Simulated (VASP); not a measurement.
Method: PBE GGA, VASP's PBE PAW potentials (set 64) (plane waves; VASP).

Input for VASP

POSCAR:
```
Na2S
1.0
  0.0000000000   2.9329355207   2.9329355207
  2.9329355207   0.0000000000   2.9329355207
  2.9329355207   2.9329355207   0.0000000000
Na S
2 1
Cart
  1.4664677604   1.4664677604   1.4664677604
  4.3994032811   4.3994032811   4.3994032811
  0.0000000000   0.0000000000   0.0000000000
```

KPOINTS:
```
Automatic mesh
0
Gamma
7 7 7
0 0 0
```

### INCAR
```
# general
SYSTEM   =  Na2S
PREC     =  Accurate
ENCUT    =  500
LREAL    =  .False.
LASPH    =  .True.

# electronic loop
EDIFF    =  1E-6
NELM     =  100
ALGO     =  Normal

# smearing
ISMEAR   =  0
SIGMA    =  0.05

# functional
GGA      =  PE

# ions
IBRION   =  2
NSW      =  40
ISIF     =  3
EDIFFG   =  -0.02
PSTRESS  =  300

# output
LWAVE    =  .False.
LCHARG   =  .False.
```

POTCAR, in this order: Na_pv S (PBE.64 set). Program: vasp_std.

Output of the run:

File OSZICAR:
```
       N       E                     dE             d eps       ncg     rms          rms(c)
DAV:   1     0.153071243305E+03    0.15307E+03   -0.10840E+04   560   0.162E+03
DAV:   2     0.637094610941E+00   -0.15243E+03   -0.14968E+03   596   0.393E+02
DAV:   3    -0.976866001694E+01   -0.10406E+02   -0.10374E+02   704   0.101E+02
DAV:   4    -0.992475302622E+01   -0.15609E+00   -0.15598E+00   656   0.137E+01
DAV:   5    -0.992839112683E+01   -0.36381E-02   -0.36379E-02   738   0.198E+00    0.435E+00
DAV:   6    -0.910814055734E+01    0.82025E+00   -0.15867E+00   774   0.815E+00    0.396E+00
DAV:   7    -0.902534692351E+01    0.82794E-01   -0.33638E-01   626   0.359E+00    0.247E+00
DAV:   8    -0.903113806529E+01   -0.57911E-02   -0.14149E-02   602   0.150E+00    0.228E-01
DAV:   9    -0.903215070391E+01   -0.10126E-02   -0.30721E-03   728   0.754E-01    0.153E-01
DAV:  10    -0.903230417062E+01   -0.15347E-03   -0.48619E-04   578   0.179E-01    0.624E-02
DAV:  11    -0.903232700280E+01   -0.22832E-04   -0.72148E-05   626   0.131E-01    0.394E-02
DAV:  12    -0.903233085578E+01   -0.38530E-05   -0.17646E-05   596   0.246E-02    0.282E-02
DAV:  13    -0.903233035123E+01    0.50455E-06   -0.59893E-07   574   0.647E-03
   1 F= 0.41585085E+00 E0= 0.41585085E+00  d E =0.415851E+00
       N       E                     dE             d eps       ncg     rms          rms(c)
DAV:   1    -0.100984413808E+02   -0.10661E+01   -0.58284E+01   686   0.136E+02    0.129E+01
DAV:   2    -0.826478682140E+01    0.18337E+01   -0.26305E+00   686   0.271E+01    0.569E+00
DAV:   3    -0.773025819028E+01    0.53453E+00   -0.98422E-01   692   0.160E+01    0.328E+00
DAV:   4    -0.772019094923E+01    0.10067E-01   -0.33125E-02   578   0.242E+00    0.293E+00
DAV:   5    -0.769145969411E+01    0.28731E-01   -0.79808E-03   596   0.115E+00    0.194E-01
DAV:   6    -0.769114358011E+01    0.31611E-03   -0.61339E-04   680   0.396E-01    0.183E-01
DAV:   7    -0.769107154454E+01    0.72036E-04   -0.92633E-05   680   0.164E-01    0.170E-01
DAV:   8    -0.769106830164E+01    0.32429E-05   -0.14929E-05   602   0.309E-02    0.703E-02
DAV:   9    -0.769106713473E+01    0.11669E-05   -0.30943E-06   596   0.227E-02    0.146E-02
DAV:  10    -0.769106712331E+01    0.11418E-07   -0.10495E-07   280   0.535E-03
   2 F= 0.38547955E+00 E0= 0.38547955E+00  d E =-.303713E-01
       N       E                     dE             d eps       ncg     rms          rms(c)
DAV:   1    -0.890968808929E+01   -0.12186E+01   -0.14601E+01   686   0.813E+01    0.521E+00
DAV:   2    -0.853305053825E+01    0.37664E+00   -0.49672E-01   680   0.116E+01    0.249E+00
DAV:   3    -0.841749794107E+01    0.11555E+00   -0.20546E-01   686   0.760E+00    0.102E+00
DAV:   4    -0.841207430055E+01    0.54236E-02   -0.65534E-03   590   0.106E+00    0.682E-01
DAV:   5    -0.840913209574E+01    0.29422E-02   -0.58990E-04   604   0.351E-01    0.125E-01
DAV:   6    -0.840909913691E+01    0.32959E-04   -0.78531E-05   698   0.157E-01    0.459E-02
DAV:   7    -0.840909330671E+01    0.58302E-05   -0.85088E-06   584   0.421E-02    0.603E-03
DAV:   8    -0.840909349528E+01   -0.18857E-06   -0.27687E-07   424   0.762E-03
   3 F= 0.27949989E+00 E0= 0.27949989E+00  d E =-.136351E+00
```

**OUTCAR**
```
------------------------ aborting loop because EDIFF is reached ----------------------------------------
  FORCE on cell =-STRESS in cart. coord.  units (eV):
  Direction    XX          YY          ZZ          XY          YZ          ZX
  --------------------------------------------------------------------------------------
  Total        8.6683957      8.6683957      8.6683957      0.0000000     -0.0000000     -0.0000000
  in kB      299.3026125    299.3026125    299.3026125      0.0000000     -0.0000000     -0.0000000
  external PRESSURE =      -0.6973875 kB  Pullay stress =     300.0000000 kB
  volume of cell :       46.40
      direct lattice vectors                 reciprocal lattice vectors
    -0.000000000  2.852131871  2.852131871    -0.175307462  0.175307462  0.175307462
     2.852131871 -0.000000000  2.852131871     0.175307462 -0.175307462  0.175307462
     2.852131871  2.852131871  0.000000000     0.175307462  0.175307462 -0.175307462
 POSITION                                       TOTAL-FORCE (eV/Angst)
 -----------------------------------------------------------------------------------
      1.42607      1.42607      1.42607        -0.000000      0.000000     -0.000000
      4.27820      4.27820      4.27820         0.000000      0.000000      0.000000
      0.00000      0.00000      0.00000         0.000000     -0.000000     -0.000000
 -----------------------------------------------------------------------------------
    total drift:                                0.000000     -0.000000      0.000000
  FREE ENERGIE OF THE ION-ELECTRON SYSTEM (eV)
  ---------------------------------------------------
  free  energy   TOTEN  =        -8.4090934953 eV

  energy  without entropy=       -8.4090934953  energy(sigma->0) =       -8.40909350
  enthalpy is  TOTEN    =         0.2794998877 eV   P V=        8.6885933830

 reached required accuracy - stopping structural energy minimisation
```
(Selected blocks of OUTCAR.)

**CONTCAR**
```
Na2S
   1.00000000000000
    -0.0000000000000000    2.8521318714673227    2.8521318714673227
     2.8521318714673227   -0.0000000000000000    2.8521318714673227
     2.8521318714673227    2.8521318714673227    0.0000000000000000
  Na              S
     2     1
Direct
     0.2500000000000000    0.2500000000000000    0.2500000000000000
     0.7500000000000000    0.7500000000000000    0.7500000000000000
     0.0000000000000000    0.0000000000000000    0.0000000000000000
```

Energy and stress use the plane-wave basis of the starting cell.

The compound is Na2S in the antifluorite structure. This run relaxes it under an external pressure of 30 GPa. Symmetry was kept, so distortions that lower it aren't found.
